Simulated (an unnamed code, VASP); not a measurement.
**Sr2CN2F2 in VASP and in the unnamed code**

INCAR

```
  PREC = Accurate
  ENCUT = 520
  EDIFF = 1E-6
  ISMEAR = -1
  SIGMA = 0.0274
  LREAL = False
  LASPH = True
  NELM = 80
  ALGO = Normal
  ISIF = 2
  LWAVE = False
  LCHARG = False
  GGA = PE
  NBANDS = 33
```

The input KPOINTS:

```
Automatic mesh
0
Gamma
  5 5 3
```

POSCAR

```
Sr2CN2F2
1.0
    0.0000000000      3.8675470000      0.0000000000
    4.3774670000     -1.9337740000      0.0000000000
    0.8996500000      0.0000000000     -6.5345150000
N C F Sr
2 1 2 2
Direct
    0.1156000000      0.2312000000      0.5542000000
    0.8844000000      0.7688000000      0.4458000000
    0.0000000000      0.0000000000      0.5000000000
    0.3704100000      0.7408200000      0.8517300000
    0.6295900000      0.2591800000      0.1482700000
    0.3176600000      0.6353200000      0.2707900000
    0.6823400000      0.3646800000      0.7292100000
```

Input for the unnamed code:

```yaml
crystal:
  lattice:
    - [0.0, 3.867547, 0.0]
    - [4.377467, -1.933774, 0.0]
    - [0.89965, 0.0, -6.534515]
  atoms:
    - { symbol: "N", position: [0.1156, 0.2312, 0.5542] }
    - { symbol: "N", position: [0.8844, 0.7688, 0.4458] }
    - { symbol: C, position: [0.0, 0.0, 0.5] }
    - { symbol: F, position: [0.37041, 0.74082, 0.85173] }
    - { symbol: F, position: [0.62959, 0.25918, 0.14827] }
    - { symbol: Sr, position: [0.31766, 0.63532, 0.27079] }
    - { symbol: Sr, position: [0.68234, 0.36468, 0.72921] }
  symmetry: { tolerance: 0.0003 }
kpoints:
  mp_grid: { grid: [5, 5, 3], shift: [0, 0, 0] }
magnetization:
  spin_polarized: false
scf:
  occupations: { method: fermi_dirac, width: 0.0274 }
  convergence: { dr2_threshold: 1.0e-06 }
hamiltonian:
  pseudopotentials: { kind: paw }
  xc: pbe
basis:
  ecutwfc: 420
output:
  forces: true
  stress: true
  eigenvalues: true
  write_density: true
  write_potential: true
  elf: true
  volumetric_format: npy
```

The cell was built by a generator and needn't be a form met in nature.

Alike in both runs: task single point; functional PBE; k mesh 5 × 5 × 3; occupations fermi-dirac, width 0.0274 eV; no spin polarisation.

```csv
,VASP,unnamed code
version,VASP 6.6.1,unnamed code
potentials or method,"VASP PAW PBE potentials, release 64 (N, C, F, Sr_sv)",PAW plane waves
plane-wave cutoff (eV),520,420
valence electrons in the cell,48,48
```

```tsv
	VASP	unnamed code	unnamed code less VASP
gap on the k mesh at the Fermi level (eV)	4.79	4.79	+0.003
pressure (GPa)	22.6	21.7	-0.92
largest component of the traceless stress (GPa)	21.55	20.55	-1.000
rms of the force components (eV/Å)	4.034	3.871	-0.1623
```

Atom by atom the forces differ by 0.163 eV/Å (rms over components). The unnamed code warned: «force_scf_threshold_loose».

Caveats: the standard files for N, O and F lose accuracy on very short bonds; so large a pressure means that the cell lies far from this level's equilibrium, or that cutoff or potentials fall short (VASP); an odd mesh through Γ misses points on the zone boundary, where band edges often lie; forces of over 1 eV/Å show positions far from the minimum, so gaps and moduli don't describe the material at rest.
